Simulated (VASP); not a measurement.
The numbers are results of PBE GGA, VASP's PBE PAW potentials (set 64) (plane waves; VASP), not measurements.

VASP ran on this input.

POSCAR:
```
NaH(100) slab
1
    3.4128628243    -0.0000000000    -0.0000000000
   -0.0000000000     3.4128628243     0.0000000000
    0.0000000000     0.0000000000    24.4886396424
Na H
4 4
Direct
  0.0000000000   0.5000000000   0.3521810000
  0.5000000000   0.0000000000   0.4507270000
  0.0000000000   0.5000000000   0.5492730000
  0.5000000000   0.0000000000   0.6478190000
  0.0000000000   0.5000000000   0.4507270000
  0.5000000000   0.0000000000   0.3521810000
  0.0000000000   0.5000000000   0.6478190000
  0.5000000000   0.0000000000   0.5492730000
```

### INCAR
```
# general
SYSTEM = NaH(100) slab
PREC   = Normal
ENCUT  = 400   # plane-wave cut-off (eV)
LREAL  = .FALSE.   # projection in real space or not
LASPH  = .TRUE.   # aspherical one-centre terms

# electronic loop
EDIFF  = 1E-5   # SCF stop (eV)
NELM   = 100
NELMIN = 4
ALGO   = Normal

# smearing
ISMEAR = 0
SIGMA  = 0.05   # width (eV)

# functional
GGA    = PE   # PBE

# ions
IBRION = 2   # conjugate gradients
NSW    = 50   # most ionic steps
ISIF   = 2   # forces and stress, cell fixed
EDIFFG = -0.03

# output
LWAVE  = .TRUE.
LCHARG = .FALSE.

# other
LDIPOL = .TRUE.
IDIPOL = 3
DIPOL  = 0.5 0.5 0.5
```

File KPOINTS:
```
Automatic mesh
0
Gamma
6 6 1
0 0 0
```

POTCAR, in this order: Na_pv H (PBE.64 set). Program: vasp_std.

Output of the run:

**OSZICAR**
```
       N       E                     dE             d eps       ncg     rms          rms(c)
DAV:   1     0.159856026774E+03    0.15986E+03   -0.15298E+04   580   0.107E+03
DAV:   2    -0.101143123079E+02   -0.16997E+03   -0.16601E+03   473   0.306E+02
DAV:   3    -0.219710803348E+02   -0.11857E+02   -0.11801E+02   510   0.975E+01
DAV:   4    -0.223294814517E+02   -0.35840E+00   -0.35818E+00   478   0.159E+01
DAV:   5    -0.223373871277E+02   -0.79057E-02   -0.79055E-02   485   0.247E+00    0.653E+00
DAV:   6    -0.206819661812E+02    0.16554E+01   -0.12159E+00   495   0.572E+00    0.306E+00
DAV:   7    -0.200871319442E+02    0.59483E+00   -0.13458E+00   483   0.472E+00    0.755E-01
DAV:   8    -0.200526550835E+02    0.34477E-01   -0.11030E-01   504   0.676E+00    0.200E-01
DAV:   9    -0.200435331719E+02    0.91219E-02   -0.52533E-02   470   0.174E+00    0.178E-01
DAV:  10    -0.200417286805E+02    0.18045E-02   -0.57474E-03   491   0.748E-01    0.875E-02
DAV:  11    -0.200423774239E+02   -0.64874E-03   -0.14237E-03   450   0.261E-01    0.453E-02
DAV:  12    -0.200432701229E+02   -0.89270E-03   -0.48905E-04   445   0.180E-01    0.340E-02
DAV:  13    -0.200445946504E+02   -0.13245E-02   -0.33285E-04   420   0.137E-01    0.168E-02
DAV:  14    -0.200446982866E+02   -0.10364E-03   -0.93448E-05   370   0.482E-02    0.994E-03
DAV:  15    -0.200449996278E+02   -0.30134E-03   -0.65906E-05   420   0.639E-02    0.444E-03
DAV:  16    -0.200452031031E+02   -0.20348E-03   -0.48645E-05   355   0.438E-02    0.272E-03
DAV:  17    -0.200452669235E+02   -0.63820E-04   -0.55430E-06   304   0.109E-02    0.227E-03
DAV:  18    -0.200453205704E+02   -0.53647E-04   -0.35999E-06   265   0.205E-02    0.154E-03
DAV:  19    -0.200453456624E+02   -0.25092E-04   -0.29098E-06   273   0.138E-02    0.987E-04
DAV:  20    -0.200453546001E+02   -0.89378E-05   -0.41005E-07   265   0.383E-03
   1 F= -.20045355E+02 E0= -.20045355E+02  d E =-.200454E+02
       N       E                     dE             d eps       ncg     rms          rms(c)
DAV:   1    -0.200457038542E+02   -0.35819E-03   -0.47740E-02   460   0.135E+00    0.130E-02
DAV:   2    -0.200457616072E+02   -0.57753E-04   -0.67211E-04   450   0.188E-01    0.580E-03
DAV:   3    -0.200457581835E+02    0.34237E-05   -0.24784E-05   378   0.367E-02    0.275E-03
DAV:   4    -0.200457553411E+02    0.28425E-05   -0.39714E-06   275   0.152E-02
   2 F= -.20045755E+02 E0= -.20045755E+02  d E =-.400741E-03
       N       E                     dE             d eps       ncg     rms          rms(c)
DAV:   1    -0.200460079966E+02   -0.24981E-03   -0.43002E-01   470   0.404E+00    0.387E-02
DAV:   2    -0.200465209291E+02   -0.51293E-03   -0.61226E-03   445   0.565E-01    0.172E-02
DAV:   3    -0.200464837440E+02    0.37185E-04   -0.23565E-04   472   0.112E-01    0.844E-03
DAV:   4    -0.200464595692E+02    0.24175E-04   -0.31543E-05   392   0.452E-02    0.374E-03
DAV:   5    -0.200464613281E+02   -0.17589E-05   -0.14274E-05   354   0.263E-02
   3 F= -.20046461E+02 E0= -.20046461E+02  d E =-.110673E-02
```

**OUTCAR**
```
------------------------ aborting loop because EDIFF is reached ----------------------------------------
  FORCE on cell =-STRESS in cart. coord.  units (eV):
  Direction    XX          YY          ZZ          XY          YZ          ZX
  --------------------------------------------------------------------------------------
  Total       -1.0661175     -1.0661175     -0.3431971      0.0000000      0.0000000      0.0000000
  in kB       -5.9884349     -5.9884349     -1.9277552      0.0000000      0.0000000      0.0000000
  external PRESSURE =      -4.6348750 kB  Pullay stress =       0.0000000 kB
  volume of cell :      285.23
      direct lattice vectors                 reciprocal lattice vectors
     3.412862824  0.000000000  0.000000000     0.293009140  0.000000000  0.000000000
     0.000000000  3.412862824  0.000000000     0.000000000  0.293009140  0.000000000
     0.000000000  0.000000000 24.488639642     0.000000000  0.000000000  0.040835261
 POSITION                                       TOTAL-FORCE (eV/Angst)
 -----------------------------------------------------------------------------------
      0.00000      1.70643      8.63388         0.000000     -0.000000      0.009923
      1.70643      0.00000     11.03585        -0.000000      0.000000     -0.007562
      0.00000      1.70643     13.45279         0.000000     -0.000000      0.007562
      1.70643      0.00000     15.85475         0.000000      0.000000     -0.009923
      0.00000      1.70643     11.03623         0.000000     -0.000000      0.000513
      1.70643      0.00000      8.61579         0.000000      0.000000     -0.015046
      0.00000      1.70643     15.87285         0.000000      0.000000      0.015046
      1.70643      0.00000     13.45241         0.000000      0.000000     -0.000513
 -----------------------------------------------------------------------------------
    total drift:                                0.000000      0.000000      0.000000
  FREE ENERGIE OF THE ION-ELECTRON SYSTEM (eV)
  ---------------------------------------------------
  free  energy   TOTEN  =       -20.0464613281 eV

  energy  without entropy=      -20.0464613281  energy(sigma->0) =      -20.04646133

 reached required accuracy - stopping structural energy minimisation
```
(Selected blocks of OUTCAR.)

**CONTCAR**
```
NaH(100) slab
   1.00000000000000
     3.4128628242999999    0.0000000000000000    0.0000000000000000
     0.0000000000000000    3.4128628242999999    0.0000000000000000
     0.0000000000000000    0.0000000000000000   24.4886396423999990
  Na              H
     4     4
Direct
     0.0000000000000000    0.5000000000000000    0.3525669467049437
     0.5000000000000000    0.0000000000000000    0.4506517165412486
     0.0000000000000000    0.5000000000000000    0.5493482834587514
     0.5000000000000000    0.0000000000000000    0.6474330532950563
     0.0000000000000000    0.5000000000000000    0.4506672774046448
     0.5000000000000000    0.0000000000000000    0.3518280297933680
     0.0000000000000000    0.5000000000000000    0.6481719702066320
     0.5000000000000000    0.0000000000000000    0.5493327225953551
```

**OUTCAR**
```
 val. band max:       -2.8880359541   @ k =   0.5000   0.5000   0.0000

 cond. band min:       0.3845765217   @ k =   0.0000   0.0000   0.0000


 Fermi energy:        -2.5904316127

 k-point     1 :       0.0000    0.0000    0.0000
  band No.  band energies     occupation
      1     -25.5124      2.00000
      2     -25.5122      2.00000
      3     -25.4286      2.00000
      4     -25.4286      2.00000
      5     -25.4286      2.00000
      6     -25.4286      2.00000
      7     -25.1834      2.00000
      8     -25.1453      2.00000
      9     -25.1453      2.00000
     10     -25.1416      2.00000
     11     -25.1296      2.00000
     12     -25.1296      2.00000
     13      -6.4176      2.00000
     14      -5.7069      2.00000
     15      -4.7005      2.00000
     16      -3.7069      2.00000
     17       0.3846      0.00000
     18       0.5237      0.00000
     19       1.3400      0.00000
     20       2.2290      0.00000
     21       2.4697      0.00000

 k-point     2 :       0.1667    0.0000    0.0000
  band No.  band energies     occupation
      1     -25.5111      2.00000
      2     -25.5109      2.00000
      3     -25.4413      2.00000
      4     -25.4412      2.00000
      5     -25.4274      2.00000
      6     -25.4274      2.00000
      7     -25.1818      2.00000
      8     -25.1616      2.00000
      9     -25.1431      2.00000
     10     -25.1406      2.00000
     11     -25.1382      2.00000
     12     -25.1295      2.00000
     13      -6.1048      2.00000
     14      -5.4139      2.00000
     15      -4.4552      2.00000
     16      -3.5581      2.00000
     17       0.7097      0.00000
     18       0.7929      0.00000
     19       1.6943      0.00000
     20       2.5128      0.00000
     21       2.5985      0.00000

 k-point     3 :       0.3333    0.0000    0.0000
  band No.  band energies     occupation
      1     -25.5086      2.00000
      2     -25.5084      2.00000
      3     -25.4664      2.00000
...
```

The cell is a thin slab with vacuum, built from NaH (rock salt): (100) face.
